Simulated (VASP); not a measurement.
Level of theory: PBEsol GGA, VASP's PBE PAW potentials (set 64) (plane waves; VASP).

A VASP calculation is set up with these files.

### KPOINTS
```
Automatic mesh
0
Gamma
11 11 11
0 0 0
```

File POSCAR:
```
Al
1
    0.0000000000     2.0497570000     2.0497570000
    2.0497570000     0.0000000000     2.0497570000
    2.0497570000     2.0497570000     0.0000000000
Al
1
Direct
  0.0000000000   0.0000000000   0.0000000000
```

**INCAR**
```
ALGO  =  Normal
EDIFF  =  1E-6
ENCUT  =  300
GGA  =  PS
ISIF  =  2
ISMEAR  =  -1
LASPH  =  .True.
LCHARG  =  .False.
LREAL  =  .False.
LWAVE  =  .False.
NELM  =  100
PREC  =  Accurate
SIGMA  =  0.136
SYSTEM  =  Al
```

POTCAR, in this order: Al (PBE.64 set). Program: vasp_std.

Output

**OSZICAR**
```
       N       E                     dE             d eps       ncg     rms          rms(c)
DAV:   1    -0.317079722258E+01   -0.31708E+01   -0.63638E+02   725   0.187E+02
DAV:   2    -0.411672435425E+01   -0.94593E+00   -0.87523E+00   790   0.216E+01
DAV:   3    -0.412177993232E+01   -0.50556E-02   -0.50548E-02   750   0.166E+00
DAV:   4    -0.412178777763E+01   -0.78453E-05   -0.78453E-05   730   0.633E-02
DAV:   5    -0.412178780955E+01   -0.31922E-07   -0.31613E-07   755   0.314E-03    0.139E+00
DAV:   6    -0.410522871788E+01    0.16559E-01   -0.24196E-03   675   0.307E-01    0.789E-01
DAV:   7    -0.409402899678E+01    0.11200E-01   -0.66013E-03   675   0.489E-01    0.167E-01
DAV:   8    -0.409401299375E+01    0.16003E-04   -0.30947E-05   675   0.561E-02    0.878E-03
DAV:   9    -0.409401216501E+01    0.82874E-06   -0.57301E-07   660   0.490E-03
   1 F= -.40940122E+01 E0= -.40826788E+01  d E =-.226668E-01
```

### OUTCAR
```
------------------------ aborting loop because EDIFF is reached ----------------------------------------
  FORCE on cell =-STRESS in cart. coord.  units (eV):
  Direction    XX          YY          ZZ          XY          YZ          ZX
  --------------------------------------------------------------------------------------
  Total       -0.4723855     -0.4723855     -0.4723855     -0.0000000     -0.0000000     -0.0000000
  in kB      -43.9410044    -43.9410044    -43.9410044     -0.0000000     -0.0000000     -0.0000000
  external PRESSURE =     -43.9410044 kB  Pullay stress =       0.0000000 kB
  volume of cell :       17.22
      direct lattice vectors                 reciprocal lattice vectors
     0.000000000  2.049757000  2.049757000    -0.243931354  0.243931354  0.243931354
     2.049757000  0.000000000  2.049757000     0.243931354 -0.243931354  0.243931354
     2.049757000  2.049757000  0.000000000     0.243931354  0.243931354 -0.243931354
 POSITION                                       TOTAL-FORCE (eV/Angst)
 -----------------------------------------------------------------------------------
      0.00000      0.00000      0.00000        -0.000000      0.000000      0.000000
 -----------------------------------------------------------------------------------
    total drift:                               -0.000000     -0.000000     -0.000000
  FREE ENERGIE OF THE ION-ELECTRON SYSTEM (eV)
  ---------------------------------------------------
  free  energy   TOTEN  =        -4.0940121650 eV

  energy  without entropy=       -4.0713453663  energy(sigma->0) =       -4.08267877
```
(Selected blocks of OUTCAR.)

File OUTCAR:
```
 val. band max:        7.5288868825   @ k =  -0.4545   0.3636   0.0000

 cond. band min:       7.5446425267   @ k =   0.4545   0.1818   0.0909


 Fermi energy:         7.5394011671

 k-point     1 :       0.0000    0.0000    0.0000
  band No.  band energies     occupation
      1      -3.3255      2.00000
      2      19.9128      0.00000
      3      19.9128      0.00000
      4      19.9128      0.00000
      5      21.0471      0.00000

 k-point     2 :       0.0909    0.0000    0.0000
  band No.  band energies     occupation
      1      -3.1073      2.00000
      2      16.9729      0.00000
      3      19.1957      0.00000
      4      19.1957      0.00000
      5      21.8295      0.00000

 k-point     3 :       0.1818    0.0000    0.0000
  band No.  band energies     occupation
      1      -2.4546      2.00000
      2      13.4013      0.00000
      3      18.4469      0.00000
      4      18.4469      0.00000
      5      21.6349      0.00000

 k-point     4 :       0.2727    0.0000    0.0000
  band No.  band energies     occupation
      1      -1.3732      2.00000
      2      10.0522      0.00000
      3      18.0338      0.00000
      4      18.0338      0.00000
      5      21.4424      0.00000

 k-point     5 :       0.3636    0.0000    0.0000
  band No.  band energies     occupation
      1       0.1278      2.00000
      2       7.0195      1.95719
      3      17.9814      0.00000
      4      17.9814      0.00000
      5      20.0820      0.00000

 k-point     6 :       0.4545    0.0000    0.0000
  band No.  band energies     occupation
      1       2.0360      2.00000
      2       4.3414      2.00000
      3      18.2822      0.00000
      4      18.2822      0.00000
      5      19.0444      0.00000

 k-point     7 :       0.0909    0.0909    0.0000
  band No.  band energies     occupation
      1      -3.0346      2.00000
      2      17.9332      0.00000
      3      17.9332      0.00000
...
```

The structure is fcc Al from a computed database's entry, with the cell scaled. It was not relaxed at this level and is stretched beyond its equilibrium volume, hence the negative pressure.
